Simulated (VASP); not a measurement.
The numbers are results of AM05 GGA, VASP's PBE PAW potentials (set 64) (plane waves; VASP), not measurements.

The input files of a VASP run:

POSCAR:
```
Pt3Ti
1
    3.8909832931     0.0000000000     0.0000000000
    0.0000000000     3.8909832931     0.0000000000
    0.0000000000     0.0000000000     3.8909832931
Ti Pt
1 3
Direct
  0.0000000000   0.0000000000   0.0000000000
  0.0000000000   0.5000000000   0.5000000000
  0.5000000000   0.0000000000   0.5000000000
  0.5000000000   0.5000000000   0.0000000000
```

### KPOINTS
```
k-points along high-symmetry lines
15
Line-mode
Reciprocal
  0.000000   0.000000   0.000000 ! GAMMA
  0.000000   0.500000   0.000000 ! X

  0.000000   0.500000   0.000000 ! X
  0.500000   0.500000   0.000000 ! M

  0.500000   0.500000   0.000000 ! M
  0.000000   0.000000   0.000000 ! GAMMA

  0.000000   0.000000   0.000000 ! GAMMA
  0.500000   0.500000   0.500000 ! R

  0.500000   0.500000   0.500000 ! R
  0.000000   0.500000   0.000000 ! X

  0.500000   0.500000   0.500000 ! R
  0.500000   0.500000   0.000000 ! M
```

INCAR:
```
ALGO = Normal
SYSTEM = Pt3Ti
ENCUT = 520   ! plane-wave cut-off (eV)
GGA = AM
ISMEAR = 0   ! Gaussian
LORBIT = 11   ! lm-projected
LCHARG = F
LREAL = F   ! projection in real space or not
NELM = 100   ! most electronic steps
LWAVE = F
PREC = Accurate
ICHARG = 11
LASPH = T
LMAXMIX = 6   ! l cut-off of mixed one-centre charges
EDIFF = 1E-7
SIGMA = 0.05   ! width (eV)
```

POTCAR, in this order: Ti_sv Pt (PBE.64 set). Program: vasp_std. Read from the step before: CHGCAR.

Output of the run:

### OSZICAR
```
       N       E                     dE             d eps       ncg     rms          rms(c)
DAV:   1     0.377438008447E+03    0.37744E+03   -0.21776E+04  4500   0.184E+03
DAV:   2     0.296876271640E+01   -0.37447E+03   -0.36684E+03  4919   0.453E+02
DAV:   3    -0.280525085929E+02   -0.31021E+02   -0.29772E+02  6917   0.109E+02
DAV:   4    -0.291617149416E+02   -0.11092E+01   -0.10933E+01  5270   0.202E+01
DAV:   5    -0.292045607802E+02   -0.42846E-01   -0.42643E-01  6649   0.382E+00
DAV:   6    -0.292052192290E+02   -0.65845E-03   -0.65680E-03  5711   0.438E-01
DAV:   7    -0.292052382577E+02   -0.19029E-04   -0.19000E-04  6652   0.589E-02
DAV:   8    -0.292052384509E+02   -0.19318E-06   -0.19384E-06  5584   0.615E-03
DAV:   9    -0.292052384571E+02   -0.61391E-08   -0.55958E-08  4103   0.840E-04
   1 F= -.29205238E+02 E0= -.29200882E+02  d E =-.871246E-02
```

File OUTCAR:
```
 val. band max:       11.7886325589   @ k =   0.0357   0.0357   0.0357

 cond. band min:      11.8055571713   @ k =   0.0357   0.0357   0.0000



 k-point     1 :       0.0000    0.0000    0.0000
  band No.  band energies     occupation
      1     -46.0817      2.00000
      2     -22.4709      2.00000
      3     -22.4709      2.00000
      4     -22.4709      2.00000
      5       1.4437      2.00000
      6       4.2732      2.00000
      7       4.6365      2.00000
      8       4.6365      2.00000
      9       4.9562      2.00000
     10       4.9562      2.00000
     11       4.9562      2.00000
     12       8.1193      2.00000
     13       8.1193      2.00000
     14       8.1193      2.00000
     15      10.0865      2.00000
     16      10.0865      2.00000
     17      11.2517      2.00000
     18      11.8256      0.53498
     19      11.8256      0.53497
     20      11.8256      0.53497
     21      13.1682      0.00000
     22      13.1682      0.00000
     23      13.3074      0.00000
     24      13.3074      0.00000
     25      13.3075      0.00000

 k-point     2 :       0.0000    0.0357    0.0000
  band No.  band energies     occupation
      1     -46.0817      2.00000
      2     -22.4713      2.00000
      3     -22.4710      2.00000
      4     -22.4710      2.00000
      5       1.4609      2.00000
      6       4.2842      2.00000
      7       4.6430      2.00000
      8       4.6509      2.00000
      9       4.9625      2.00000
     10       4.9668      2.00000
     11       4.9668      2.00000
     12       8.1085      2.00000
     13       8.1247      2.00000
     14       8.1247      2.00000
     15      10.0714      2.00000
     16      10.0889      2.00000
     17      11.2359      2.00000
     18      11.7272      1.96953
     19      11.7272      1.96952
     20      11.8256      0.53412
     21      13.0673      0.00000
     22      13.1596      0.00000
     23      13.2612      0.00000
     24      13.2612      0.00000
...
```

The density is held fixed in this step, so its total energy and stress have no physical meaning. Unless said otherwise, spin-orbit coupling is left out, though it shifts the bands of the heavy elements here.

The compound is Pt3Ti in the L1_2 structure, a metal: the printed "val. band max" and "cond. band min" are only the levels next to this run's Fermi level at the sampled k-points, not the edges of a gap. That Fermi level and the occupations come from filling the k-points on the lines alone; the true Fermi level needs a uniform mesh. It was relaxed first.
